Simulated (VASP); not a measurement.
Write the native input for VASP 6.6.1 that does the following.

| Quantity | Value |
| --- | --- |
| Task | single point |
| Functional | PBE |
| Potentials or basis | VASP PAW PBE potentials, release 64 (Ru_pv, Nb_sv) |
| Cutoff | 520 eV |
| k mesh | 8 × 8 × 8 |
| Occupations | fermi-dirac, width 0.1 eV |
| Spin | no spin polarisation |
| Dipole correction | no |
| Further INCAR settings | ALGO = Fast; EDIFF = 1e-06; NBANDS = 35 |

The structure of NbRu lies in POSCAR:

```
NbRu
1.0
    4.3281859812      0.0000000000      0.0000000000
    0.0000000000      4.3281859812      0.0000000000
    0.0000000000      0.0000000000      3.4143872043
Ru Nb
2 2
Direct
    0.0000000000      0.0000000000      0.0000000000
    0.5000000000      0.5000000000      0.0000000000
    0.0000000000      0.5000000000      0.5000000000
    0.5000000000      0.0000000000      0.5000000000
```

The cell was built by a generator and needn't be a form met in nature.

One way to write it, as run:

INCAR

```
ALGO = Fast
EDIFF = 1E-6
ENCUT = 520
GGA = PE
ISIF = 2
ISMEAR = -1
LASPH = True
LCHARG = False
LREAL = False
LWAVE = False
NBANDS = 35
NELM = 100
PREC = Accurate
SIGMA = 0.1
```

KPOINTS

```
k-points
0
Gamma
  8 8 8
```

Potentials or basis: VASP PAW PBE potentials, release 64 (Ru_pv, Nb_sv).

The run is started by

```sh
$ cat potpaw_PBE.64/Ru_pv/POTCAR potpaw_PBE.64/Nb_sv/POTCAR > POTCAR
$ mpirun -np 1 vasp_std > vasp.out
```

Results of the run:

```json
{"Pressure": "-0.4 GPa", "Band gap on the k mesh": "none (metal or under the smearing width)"}
```

It took 4.5 min on 1 thread of Intel(R) Xeon(R) Platinum 8488C (Sapphire Rapids), on a shared host, peak memory 0.26 GiB.
